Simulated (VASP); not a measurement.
# PbBrF in VASP: further runs

One slab, PbBrF, is run at these levels: PBE; tasks: single point.

All numbers are computed with VASP 6.6.1; they aren't measurements. Logs are shortened: lines on timing, memory, paths and dates and some standing lists are left out, and cuts for length are marked.

### 1 The structure

The cell holds a slab with vacuum, 12 atoms: a = 7.612 Å, b = 4.118 Å, c = 17.120 Å, α = 90.00°, β = 90.00°, γ = 91.06°.

The cell was built by a generator and needn't be a form met in nature.

### 2 Single point, PBE

Contents of INCAR:

```
SYSTEM = PbBrF
PREC     = Accurate       ! precision mode
ENCUT    = 520            ! plane-wave cutoff, eV
EDIFF    = 1E-7           ! SCF threshold, eV
ISMEAR   = -1             ! smearing method
SIGMA    = 0.05           ! smearing width, eV
LREAL    = .False.        ! projectors in reciprocal space
LASPH    = .True.         ! aspherical terms in the spheres
NELM     = 100            ! most SCF steps
ALGO     = Fast           ! electronic algorithm
ISIF     = 2              ! what is computed and relaxed
LWAVE    = .False.        ! write WAVECAR
LCHARG   = .True.         ! write CHGCAR
GGA      = PE             ! functional
LELF     = .True.         ! ELF
LVHAR    = .True.       
NBANDS   = 68             ! bands
```

Contents of KPOINTS:

```
Automatic mesh
0
Gamma
  2 4 1
  0 0 0
```

Contents of POSCAR:

```
PbBrF
1.0
   -7.6119790000      0.0000000000      0.0000000000
    0.0759000000      4.1175040000      0.0000000000
    0.0000000000      0.0000000000    -17.1195170000
Pb Br F
4 4 4
Direct
    0.7997668702      0.9953177945      0.9378735977
    0.7939687154      0.0489221140      0.6988828014
    0.1988228804      0.5322739213      0.8187437765
    0.1709367911      0.5503987367      0.5771210718
    0.3578155282      0.0285940220      0.9321934725
    0.3516071440      0.0652990258      0.6987733357
    0.6618218245      0.5249252945      0.8146957067
    0.6379005123      0.5245758110      0.5816490033
    0.9733790210      0.4705884924      0.9444260022
    0.0235635958      0.5190855917      0.7076655843
    0.0027202811      0.0166630075      0.8237029701
    0.0104422408      0.0583809998      0.5833717155
```

Potentials or basis: VASP PAW PBE potentials, release 64 (Pb_d, Br, F).

Started as:

```
cat potpaw_PBE.64/Pb_d/POTCAR potpaw_PBE.64/Br/POTCAR potpaw_PBE.64/F/POTCAR > POTCAR
mpirun -np 1 vasp_std > vasp.out
```

OUTCAR:

```text
SYSTEM = PbBrF
   PREC = Accurate
   ENCUT = 520
   EDIFF = 1E-7
   ISMEAR = -1
   LREAL = .False.
   LASPH = .True.
   NELM = 100
   ISIF = 2
   GGA = PE

 ion  position               nearest neighbor table
   1  0.800  0.995  0.938-   9 2.34  11 2.49   9 2.56   7 3.04   7 3.22   5 3.37   2 4.10
   2  0.794  0.049  0.699-  12 2.57  10 2.59  11 2.67  10 2.82   7 2.98   8 3.06   7 3.09   8 3.16
                             6 3.37   4 4.08   1 4.10   4 4.12
   3  0.199  0.532  0.819-  10 2.32  11 2.51  11 2.57   9 2.76   5 3.05   6 3.06   5 3.10   6 3.21

   4  0.171  0.550  0.577-  12 2.35  12 2.44  10 2.50   6 3.21   6 3.26   2 4.08   2 4.12
   5  0.358  0.029  0.932-   3 3.05   3 3.10   1 3.37
   6  0.352  0.065  0.699-   3 3.06   3 3.21   4 3.21   4 3.26   2 3.37
   7  0.662  0.525  0.815-   2 2.98   1 3.04   2 3.09   1 3.22
   8  0.638  0.525  0.582-   2 3.06   2 3.16
   9  0.973  0.471  0.944-   1 2.34   1 2.56   3 2.76
  10  0.024  0.519  0.708-   3 2.32   4 2.50   2 2.59   2 2.82
  11  0.003  0.017  0.824-   1 2.49   3 2.51   3 2.57   2 2.67
  12  0.010  0.058  0.583-   4 2.35   4 2.44   2 2.57

  Warning from LATTYP: Monoclinic adjustment (A1->A3, A2->A1, A3->A2)!
  LATTYP: Found a simple monoclinic cell.
 ALAT       =     4.1182034918
 B/A-ratio  =     4.1570352301
 C/A-ratio  =     1.8483736938
 COS(beta)  =    -0.0184303666

  Lattice vectors:

 A1 = (   0.0759000000,   4.1175040000,   0.0000000000)
 A2 = (   0.0000000000,   0.0000000000, -17.1195170000)
 A3 = (  -7.6119790000,   0.0000000000,   0.0000000000)

Analysis of symmetry for initial positions (statically):
=====================================================================
 Subroutine PRICEL returns:
 Original cell was already a primitive cell.

 Routine SETGRP: Setting up the symmetry group for a
 simple monoclinic supercell.

 Subroutine GETGRP returns: Found  1 space group operations
 (whereof  1 operations were pure point group operations)
 out of a pool of  4 trial point group operations.

The static configuration has the point symmetry C_1 .

Analysis of symmetry for dynamics (positions and initial velocities):
=====================================================================
 Subroutine PRICEL returns:
 Original cell was already a primitive cell.

 Routine SETGRP: Setting up the symmetry group for a
 simple monoclinic supercell.

 Subroutine GETGRP returns: Found  1 space group operations
 (whereof  1 operations were pure point group operations)
 out of a pool of  4 trial point group operations.

The dynamic configuration has the point symmetry C_1 .

 Subroutine INISYM returns: Found  1 space group operations
 (whereof  1 operations are pure point group operations),
 and found     1 'primitive' translations

----------------------------------------------------------------------------------------

                                     Primitive cell

  volume of cell :     536.5660

  direct lattice vectors                    reciprocal lattice vectors
    -7.611979000  0.000000000  0.000000000    -0.131371881  0.002421643  0.000000000
     0.075900000  4.117504000  0.000000000     0.000000000  0.242865581  0.000000000
     0.000000000  0.000000000-17.119517000     0.000000000  0.000000000 -0.058412863

  length of vectors
     7.611979000  4.118203492 17.119517000     0.131394199  0.242865581  0.058412863

  position of ions in fractional coordinates (direct lattice)
     0.799766870  0.995317794  0.937873598
     0.793968715  0.048922114  0.698882801
     0.198822880  0.532273921  0.818743777
     0.170936791  0.550398737  0.577121072
     0.357815528  0.028594022  0.932193473
     0.351607144  0.065299026  0.698773336
     0.661821825  0.524925295  0.814695707
     0.637900512  0.524575811  0.581649003
     0.973379021  0.470588492  0.944426002
     0.023563596  0.519085592  0.707665584
     0.002720281  0.016663008  0.823702970
     0.010442241  0.058381000  0.583371716

  ion indices of the primitive-cell ions
   primitive index   ion index
                 1           1
                 2           2
                 3           3
                 4           4
                 5           5
                 6           6
                 7           7
                 8           8
                 9           9
                10          10
                11          11
                12          12

----------------------------------------------------------------------------------------

 KPOINTS: Automatic mesh

Automatic generation of k-mesh.
 Grid dimensions read from file:
 generate k-points for:    2    4    1

 Generating k-lattice:

  Cartesian coordinates                     Fractional coordinates (reciprocal lattice)
    -0.065685941  0.001210822  0.000000000     0.500000000  0.000000000  0.000000000
     0.000000000  0.060716395  0.000000000     0.000000000  0.250000000  0.000000000
     0.000000000  0.000000000 -0.058412863     0.000000000  0.000000000  1.000000000

  Length of vectors
     0.065697099  0.060716395  0.058412863

  Shift w.r.t. Gamma in fractional coordinates (k-lattice)
     0.000000000  0.000000000  0.000000000

 Subroutine IBZKPT returns following result:
 ===========================================

 Found      6 irreducible k-points:

 Following reciprocal coordinates:
            Coordinates               Weight
  0.000000  0.000000  0.000000      1.000000
  0.500000  0.000000  0.000000      1.000000
  0.000000  0.250000  0.000000      2.000000
  0.500000  0.250000  0.000000      2.000000
  0.000000  0.500000  0.000000      1.000000
  0.500000  0.500000  0.000000      1.000000
   k-points           NKPTS =      6   k-points in BZ     NKDIM =      6   number of bands    NBANDS=     68
   number of dos      NEDOS =    301   number of ions     NIONS =     12
   total plane-waves  NPLWV = 245760
   dimension x,y,z NGX =    60 NGY =   32 NGZ =  128
   dimension x,y,z NGXF=   120 NGYF=   64 NGZF=  256
   ions per type =               4   4   4
   NGX,Y,Z   is equivalent  to a cutoff of  13.10, 12.92, 12.43 a.u.
   NGXF,Y,Z  is equivalent  to a cutoff of  26.21, 25.84, 24.86 a.u.
 SYSTEM =  PbBrF
   PREC   = accura    normal or accurate (medium, high low for compatibility)
   ISTART =      0    job   : 0-new  1-cont  2-samecut
   ICHARG =      2    charge: 1-file 2-atom 10-const
   ISPIN  =      1    spin polarized calculation?
   LNONCOLLINEAR =      F non collinear calculations
   LSORBIT =      F    spin-orbit coupling
   LASPH  =      T    aspherical Exc in radial PAW
   ENCUT  =  520.0 eV  38.22 Ry    6.18 a.u.  14.15  7.66 31.83*2*pi/ulx,y,z
   NELM   =    100;   NELMIN=  2; NELMDL= -5     # of ELM steps
   EDIFF  = 0.1E-06   stopping-criterion for ELM
   LREAL  =      F    real-space projection
   EDIFFG = 0.1E-05   stopping-criterion for IOM
   NSW    =      0    number of steps for IOM
   IBRION =     -1    ionic relax: 0-MD 1-quasi-New 2-CG
   NFREE  =      0    steps in history (QN), initial steepest desc. (CG)
   ISIF   =      2    stress and relaxation
   ISYM   =      2    0-nonsym 1-usesym 2-fastsym
   POTIM  = 0.5000    time-step for ionic-motion
   TEBEG  =    0.0;   TEEND  =   0.0 temperature during run
   PSTRESS=    0.0 pullay stress
   NELECT =     112.0000    total number of electrons
   NUPDOWN=      -1.0000    fix difference up-down
   EMIN   =  10.00;   EMAX   =-10.00  energy-range for DOS
   EFERMI =   0.00;   METHOD = LEGACY
   ISMEAR =    -1;   SIGMA  =   0.05  broadening in eV -4-tet -1-fermi 0-gaus
   EFERMI_NEDOS =   21; number of points for ismear=-14 and -15
   IALGO  =     68    algorithm
   IMIX   =      4    mixing-type and parameters
     AMIX     =   0.40;   BMIX     =  1.00
     AMIX_MAG =   1.60;   BMIX_MAG =  1.00
  volume/ion in A,a.u.               =      44.71       301.74
  Fermi-wavevector in a.u.,A,eV,Ry     =   0.971121  1.835152 12.831315  0.943075
  Thomas-Fermi vector in A             =   2.101312
   LORBIT       =      0    0 simple, 1 ext, 2 COOP (PROOUT), +10 PAW based schemes
   GGA     = PE    functional components
   LHFCALC =     F    Hartree Fock is set to
   AEXX    =    0.0000 exact exchange contribution
   IVDW    =     0    specifies the selected vdW correction
   LEPSILON=     F    determine dielectric tensor
   LRPA    =     F    only Hartree local field effects (RPA)
 non-spin polarized calculation
 RMM-DIIS sequential band-by-band and
  energy-cutoff  :      520.00
  volume of cell :      536.57
 maximum number of plane-waves:     14486
 NGX is ok and might be reduce to    60
   NGX = 29   NGY = 15   NGZ = 63

 number of electron     112.0000009 magnetization

 Free energy of the ion-electron system (eV)
  ---------------------------------------------------
  ext. energy  EPLUGINS =         0.00000000
  ---------------------------------------------------
  free energy    TOTEN  =       -46.30930944 eV

  energy without entropy =      -46.30930944  energy(sigma->0) =      -46.30930944

 E-fermi :   0.0480     XC(G=0):  -5.4286

 val. band max:       -1.1049480193   @ k =   0.0000   0.2500   0.0000
 cond. band min:       1.1107995127   @ k =   0.5000   0.0000   0.0000
 fundamental gap:      2.2157475320
 Fermi energy:         0.0480413591

 k-point     1 :       0.0000    0.0000    0.0000
  band No.  band energies     occupation
      1     -23.7925      2.00000
      2     -23.5744      2.00000
      3     -23.1303      2.00000
      4     -22.7140      2.00000
      5     -18.0021      2.00000
      6     -17.9848      2.00000
[... 60 lines left out ...]
     67       4.4382      0.00000
     68       4.5198      0.00000
[... 353 lines left out ...]
     67       4.5694      0.00000
     68       4.9945      0.00000

------------------------ aborting loop because EDIFF is reached ----------------------------------------

  FORCE on cell =-STRESS in cart. coord.  units (eV):
  Direction    XX          YY          ZZ          XY          YZ          ZX
  --------------------------------------------------------------------------------------
  -------------------------------------------------------------------------------------
  Total        0.9463719      4.1536934      2.6971690     -0.3222996     -1.3419026     -0.2545140
  in kB        2.8258512     12.4028616      8.0537032     -0.9623814     -4.0068994     -0.7599746
  external PRESSURE =       7.7608053 kB  Pullay stress =       0.0000000 kB

 VOLUME and BASIS-vectors are now :
 -----------------------------------------------------------------------------
  energy-cutoff  :      520.00
  volume of cell :      536.57
      direct lattice vectors                 reciprocal lattice vectors
    -7.611979000  0.000000000  0.000000000    -0.131371881  0.002421643  0.000000000
     0.075900000  4.117504000  0.000000000     0.000000000  0.242865581  0.000000000
     0.000000000  0.000000000-17.119517000     0.000000000  0.000000000 -0.058412863

 POSITION                                       TOTAL-FORCE (eV/Angst)
 -----------------------------------------------------------------------------------
     -6.01226      4.09823    -16.05594        -0.402972     -0.068802      0.476341
     -6.03996      0.20144    -11.96454         0.116910     -0.141402      0.589144
     -1.47304      2.19164    -14.01650        -0.449811     -0.025621     -1.285424
     -1.25939      2.26627     -9.88003        -0.190258      0.057345     -1.138884
     -2.72151      0.11774    -15.95870        -0.385464      0.023865     -0.436480
     -2.67147      0.26887    -11.96266        -0.004350     -0.350818      0.557022
     -4.99793      2.16138    -13.94720         0.260648      0.017859     -0.388164
     -4.81587      2.15994     -9.95755        -0.145077      0.135508      0.258573
     -7.37362      1.93765    -16.16812         0.365912      0.364825     -0.141650
     -0.13997      2.13734    -12.11489         0.505457      0.207014      1.448287
     -0.01944      0.06861    -14.10140         0.533881     -0.016375     -0.266861
     -0.07505      0.24038     -9.98704        -0.204876     -0.203396      0.328097
 -----------------------------------------------------------------------------------
    total drift:                                0.000654     -0.000551      0.000006

  FREE ENERGIE OF THE ION-ELECTRON SYSTEM (eV)
  ---------------------------------------------------
  free  energy   TOTEN  =       -46.3093094449 eV

  energy  without entropy=      -46.3093094446  energy(sigma->0) =      -46.30930944
```

Wall time 5.1 min (1 thread of Intel Xeon 6975P-C (Granite Rapids), shared host); peak memory 0.64 GiB.

Results:

```yaml
Free_energy: -46.3093 eV
Largest_force: 1.548 eV/Å
Band_gap_on_the_k_mesh: 2.22 eV, indirect (least direct gap 2.32 eV)
```

Forces on the atoms (eV/Å):
```
Pb  -0.403 -0.069  0.476
Pb   0.117 -0.141  0.589
Pb  -0.450 -0.026 -1.285
Pb  -0.190  0.057 -1.139
Br  -0.385  0.024 -0.436
Br  -0.004 -0.351  0.557
Br   0.261  0.018 -0.388
Br  -0.145  0.136  0.259
F    0.366  0.365 -0.142
F    0.505  0.207  1.448
F    0.534 -0.016 -0.267
F   -0.205 -0.203  0.328
```

Caveat: spin-orbit coupling is left out, which as a rule narrows the gap of such compounds by several tenths of an eV.

[end of part 1 of 2]
